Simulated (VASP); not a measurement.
Calculation: LDA (Ceperley-Alder, Perdew-Zunger), VASP's LDA PAW potentials (set 64) (plane waves; VASP).

The input files of a VASP run:

### INCAR
```
SYSTEM = Si
PREC = Accurate
ENCUT = 400
EDIFF = 1E-8
NELM = 100
ALGO = Normal
LREAL = .FALSE.
LASPH = .TRUE.
ISMEAR = 0
SIGMA = 0.01
LWAVE = .FALSE.
LCHARG = .FALSE.
LEPSILON = .TRUE.
```

KPOINTS:
```
K-points
0
gamma
 8 8 8
0 0 0
```

POSCAR:
```
Si
1
    0.0000000000     2.7544487181     2.7544487181
    2.7544487181     0.0000000000     2.7544487181
    2.7544487181     2.7544487181     0.0000000000
Si
2
Direct
  0.0000000000   0.0000000000   0.0000000000
  0.2500000000   0.2500000000   0.2500000000
```

POTCAR, in this order: Si (LDA.64 set). Program: vasp_std.

The resulting files:

**OUTCAR**
```
 ion  position               nearest neighbor table
   1  0.000  0.000  0.000-   2 2.39   2 2.39   2 2.39   2 2.39
   2  0.250  0.250  0.250-   1 2.39   1 2.39   1 2.39   1 2.39
  LATTYP: Found a face centered cubic cell.
 ALAT       =     5.5088974362
 Subroutine PRICEL returns:
 Original cell was already a primitive cell.
 Subroutine GETGRP returns: Found 48 space group operations
The static configuration has the point symmetry T_d .
 The point group associated with its full space group is O_h .
The dynamic configuration has the point symmetry T_d .
 Subroutine INISYM returns: Found 48 space group operations
 Subroutine IBZKPT returns following result:
 Found     29 irreducible k-points:

 Following reciprocal coordinates:
            Coordinates               Weight
  0.000000  0.000000  0.000000      1.000000
  0.125000  0.000000  0.000000      8.000000
  0.250000  0.000000  0.000000      8.000000
  0.375000  0.000000  0.000000      8.000000
  0.500000  0.000000  0.000000      4.000000
  0.125000  0.125000  0.000000      6.000000
  0.250000  0.125000  0.000000     24.000000
  0.375000  0.125000  0.000000     24.000000
  0.500000  0.125000  0.000000     24.000000
 -0.375000  0.125000  0.000000     24.000000
 -0.250000  0.125000  0.000000     24.000000
 -0.125000  0.125000  0.000000     12.000000
  0.250000  0.250000  0.000000      6.000000
  0.375000  0.250000  0.000000     24.000000
  0.500000  0.250000  0.000000     24.000000
 -0.375000  0.250000  0.000000     24.000000
 -0.250000  0.250000  0.000000     12.000000
  0.375000  0.375000  0.000000      6.000000
  0.500000  0.375000  0.000000     24.000000
 -0.375000  0.375000  0.000000     12.000000
  0.500000  0.500000  0.000000      3.000000
  0.375000  0.250000  0.125000     24.000000
  0.500000  0.250000  0.125000     48.000000
...
```

File OSZICAR:
```
...
RMM:   6    -0.353740781117E+02    0.26398E-05   -0.64992E-06   802   0.139E-02
RMM:   7    -0.353740777787E+02    0.33294E-06   -0.44067E-06   822   0.287E-03
RMM:   8    -0.353740769646E+02    0.81414E-06   -0.25319E-05   795   0.705E-04
RMM:   9    -0.353740776547E+02   -0.69011E-06    0.63213E-06   662   0.259E-04
RMM:  10    -0.353740779859E+02   -0.33120E-06   -0.41019E-06   455   0.169E-04
RMM:  11    -0.353740779926E+02   -0.67324E-08    0.13233E-06   367   0.159E-04
RMM:  12    -0.353740779924E+02    0.26905E-09   -0.28073E-07   325   0.157E-04
RMM:  13    -0.353740779926E+02   -0.23986E-09   -0.21962E-06   254   0.157E-04
 Linear response G [H, r] |phi>, progress :
  Direction:   3
       N       E                     dE             d eps       ncg     rms
RMM:   1    -0.222494149974E+02   -0.22249E+02    0.96645E+01  1074   0.460E+01
RMM:   2    -0.183975411037E+02    0.38519E+01   -0.22910E+00   742   0.111E+01
RMM:   3    -0.184071409845E+02   -0.95999E-02   -0.82675E-02   751   0.186E+00
RMM:   4    -0.184059495385E+02    0.11914E-02   -0.30710E-03   769   0.345E-01
RMM:   5    -0.184058941088E+02    0.55430E-04   -0.12888E-04   789   0.662E-02
RMM:   6    -0.184058922680E+02    0.18408E-05   -0.64874E-06   801   0.139E-02
RMM:   7    -0.184058921365E+02    0.13153E-06   -0.26566E-06   808   0.299E-03
RMM:   8    -0.184058921277E+02    0.87408E-08   -0.77202E-07   770   0.783E-04
RMM:   9    -0.184058920599E+02    0.67856E-07    0.88388E-06   666   0.318E-04
RMM:  10    -0.184058919868E+02    0.73071E-07    0.26958E-06   505   0.218E-04
RMM:  11    -0.184058919671E+02    0.19690E-07    0.58654E-06   379   0.205E-04
RMM:  12    -0.184058919637E+02    0.34468E-08    0.16418E-06   253   0.204E-04
RMM:  13    -0.184058919689E+02   -0.52296E-08    0.27863E-06   194   0.204E-04
 Linear response to external field (no local field effect), progress :
  Direction:   1
       N       E                     dE             d eps       ncg     rms          rms(c)
RMM:   1    -0.215918487391E+01   -0.21592E+01   -0.11527E+01   967   0.523E+00
RMM:   2    -0.216877640648E+01   -0.95915E-02   -0.22359E-02   743   0.960E-01
RMM:   3    -0.216921664879E+01   -0.44024E-03   -0.40882E-04   729   0.107E-01
RMM:   4    -0.216922348607E+01   -0.68373E-05   -0.11509E-05   755   0.172E-02
RMM:   5    -0.216922369722E+01   -0.21115E-06   -0.36432E-07   755   0.256E-03
RMM:   6    -0.216922370032E+01   -0.30990E-08   -0.29559E-08   713   0.456E-04
 Linear response to external field (no local field effect), progress :
  Direction:   2
       N       E                     dE             d eps       ncg     rms          rms(c)
RMM:   1    -0.217096597773E+01   -0.21710E+01   -0.11497E+01   962   0.525E+00
RMM:   2    -0.218405980215E+01   -0.13094E-01   -0.21949E-02   740   0.944E-01
RMM:   3    -0.218446713124E+01   -0.40733E-03   -0.38027E-04   735   0.103E-01
RMM:   4    -0.218447326995E+01   -0.61387E-05   -0.10387E-05   763   0.163E-02
RMM:   5    -0.218447346289E+01   -0.19294E-06   -0.31906E-07   747   0.243E-03
RMM:   6    -0.218447346634E+01   -0.34533E-08   -0.27828E-08   714   0.429E-04
 Linear response to external field (no local field effect), progress :
  Direction:   3
       N       E                     dE             d eps       ncg     rms          rms(c)
RMM:   1    -0.764293989189E+00   -0.76429E+00   -0.39765E+00   949   0.358E+00
RMM:   2    -0.785319310404E+00   -0.21025E-01   -0.11457E-02   731   0.737E-01
RMM:   3    -0.785561372435E+00   -0.24206E-03   -0.20953E-04   724   0.849E-02
RMM:   4    -0.785565052996E+00   -0.36806E-05   -0.60868E-06   750   0.131E-02
RMM:   5    -0.785565164280E+00   -0.11128E-06   -0.21700E-07   749   0.196E-03
RMM:   6    -0.785565166096E+00   -0.18164E-08   -0.18371E-08   715   0.347E-04
 Linear response to external field, progress :
  Direction:   1
       N       E                     dE             d eps       ncg     rms          rms(c)
RMM:   1    -0.169842338897E+01   -0.16984E+01   -0.90032E+00  1928   0.466E+00
RMM:   2    -0.171268674723E+01   -0.14263E-01   -0.18759E-02  1506   0.870E-01    0.170E+00
RMM:   3    -0.166040765152E+01    0.52279E-01   -0.35009E-02  1461   0.102E+00    0.939E-01
RMM:   4    -0.170282404132E+01   -0.42416E-01   -0.37423E-02  1481   0.110E+00    0.155E-01
RMM:   5    -0.171603664589E+01   -0.13213E-01   -0.11433E-03  1485   0.267E-01    0.271E-02
RMM:   6    -0.171672292727E+01   -0.68628E-03   -0.30771E-05  1552   0.419E-02    0.164E-02
RMM:   7    -0.171688789436E+01   -0.16497E-03   -0.17779E-06  1541   0.103E-02    0.116E-03
RMM:   8    -0.171695400023E+01   -0.66106E-04   -0.92566E-08  1602   0.198E-03    0.260E-04
RMM:   9    -0.171694831425E+01    0.56860E-05    0.24234E-07  1595   0.583E-04    0.577E-05
RMM:  10    -0.171695037385E+01   -0.20596E-05    0.10206E-06  1223   0.878E-05    0.970E-06
 Linear response to external field, progress :
  Direction:   2
       N       E                     dE             d eps       ncg     rms          rms(c)
RMM:   1    -0.169800951874E+01   -0.16980E+01   -0.89991E+00  1939   0.470E+00
RMM:   2    -0.171272411141E+01   -0.14715E-01   -0.18399E-02  1504   0.878E-01    0.170E+00
RMM:   3    -0.166041048627E+01    0.52314E-01   -0.34936E-02  1462   0.102E+00    0.939E-01
RMM:   4    -0.170284691762E+01   -0.42436E-01   -0.37507E-02  1481   0.110E+00    0.155E-01
RMM:   5    -0.171602990046E+01   -0.13183E-01   -0.11486E-03  1485   0.268E-01    0.271E-02
RMM:   6    -0.171672482384E+01   -0.69492E-03   -0.31557E-05  1551   0.422E-02    0.164E-02
RMM:   7    -0.171688620325E+01   -0.16138E-03   -0.18354E-06  1544   0.104E-02    0.119E-03
RMM:   8    -0.171695403714E+01   -0.67834E-04   -0.13595E-07  1596   0.204E-03    0.260E-04
RMM:   9    -0.171694828968E+01    0.57475E-05   -0.47534E-08  1594   0.596E-04    0.571E-05
RMM:  10    -0.171695031814E+01   -0.20285E-05   -0.53713E-07  1235   0.896E-05    0.974E-06
 Linear response to external field, progress :
  Direction:   3
       N       E                     dE             d eps       ncg     rms          rms(c)
RMM:   1    -0.169801193178E+01   -0.16980E+01   -0.89991E+00  1939   0.470E+00
RMM:   2    -0.171272418478E+01   -0.14712E-01   -0.18401E-02  1504   0.878E-01    0.170E+00
RMM:   3    -0.166041050469E+01    0.52314E-01   -0.34936E-02  1462   0.102E+00    0.939E-01
RMM:   4    -0.170284710937E+01   -0.42437E-01   -0.37509E-02  1481   0.110E+00    0.155E-01
RMM:   5    -0.171602986416E+01   -0.13183E-01   -0.11487E-03  1485   0.268E-01    0.271E-02
RMM:   6    -0.171672488070E+01   -0.69502E-03   -0.31565E-05  1554   0.422E-02    0.164E-02
RMM:   7    -0.171688618276E+01   -0.16130E-03   -0.18296E-06  1542   0.104E-02    0.119E-03
RMM:   8    -0.171695403895E+01   -0.67856E-04   -0.81421E-08  1601   0.205E-03    0.260E-04
RMM:   9    -0.171694828795E+01    0.57510E-05    0.38862E-07  1589   0.597E-04    0.570E-05
RMM:  10    -0.171695031637E+01   -0.20284E-05    0.16562E-06  1232   0.903E-05    0.975E-06
```

### OUTCAR
```
------------------------ aborting loop because EDIFF is reached ----------------------------------------

 HEAD OF MICROSCOPIC STATIC DIELECTRIC TENSOR (INDEPENDENT PARTICLE, excluding Hartree and local field effects)
 ------------------------------------------------------
          15.833427    -0.000000    -0.000000
          -0.000000    15.833427    -0.000000
           0.000000    -0.000000    15.833427
 ------------------------------------------------------

 MACROSCOPIC STATIC DIELECTRIC TENSOR (including local field effects in DFT)
 ------------------------------------------------------
          15.013695    -0.000000    -0.000000
           0.000000    15.013695    -0.000000
          -0.000000    -0.000000    15.013695
 ------------------------------------------------------

 PIEZOELECTRIC TENSOR (including local field effects)  for field in x, y, z        (e  Angst)
          XX          YY          ZZ          XY          YZ          ZX
  --------------------------------------------------------------------------------
  x     0.00000     0.00000     0.00000     0.00000     0.00000     0.00000
  y    -0.00000    -0.00000     0.00000     0.00000    -0.00000     0.00000
  z     0.00000     0.00000     0.00000    -0.00000     0.00000     0.00000

 PIEZOELECTRIC TENSOR (including local field effects)  for field in x, y, z        (C/m^2)
          XX          YY          ZZ          XY          YZ          ZX
  --------------------------------------------------------------------------------
  x     0.00000     0.00000     0.00000     0.00000     0.00000     0.00000
  y    -0.00000    -0.00000     0.00000     0.00000    -0.00000     0.00000
  z     0.00000     0.00000     0.00000    -0.00000     0.00000     0.00000

 BORN EFFECTIVE CHARGES (including local field effects) (in |e|, cummulative output)
 ---------------------------------------------------------------------------------
 ion    1
    1    -0.00000     0.00000     0.00000
    2    -0.00000    -0.00000     0.00000
    3    -0.00000     0.00000    -0.00000
 ion    2
    1     0.00000     0.00000     0.00000
    2     0.00000     0.00000    -0.00000
    3     0.00000    -0.00000     0.00000
```
(Selected blocks of OUTCAR.)

The dielectric response may not be converged in the k-mesh; for small gaps it tends to come out too large.

The compound is Si in the diamond structure. This cell is one point of a volume scan, at 1.06 of the reference volume.
